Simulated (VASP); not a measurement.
Data:

```yaml
crystal:
  lattice:
    - [0.00000, 2.23929, 2.23929]
    - [2.23929, 0.00000, 2.23929]
    - [2.23929, 2.23929, 0.00000]
  atoms:
    - { symbol: Ta, position: [0.00000, 0.00000, 0.00000] }
    - { symbol: C, position: [0.53349, 0.46651, 0.46651] }
```

Method: PBE GGA, VASP's PBE PAW potentials (set 64) (plane waves; VASP 6.6.1). Run with 600 eV cut-off, 14×14×14 Γ-centred mesh, first-order Methfessel-Paxton smearing of 0.10 eV, potentials Ta_pv C.

Q: Give the force on each atom (eV/Å).

A: 
```csv
atom,Fx,Fy,Fz
Ta1,-1.829,0.000,0.000
C2,1.829,0.000,0.000
```

Q: Give the stress tensor in GPa (positive for a compressed cell).

A: 
```
11.03   0.00   0.00
 0.00  -0.63   0.00
 0.00   0.00  -0.63
```
The pressure is its mean diagonal, 3.26 GPa.

The compound is TaC in the rock salt structure. This cell was strained or had an atom moved on purpose. The electron count is odd and the run is not spin-polarised, which forces a metal.
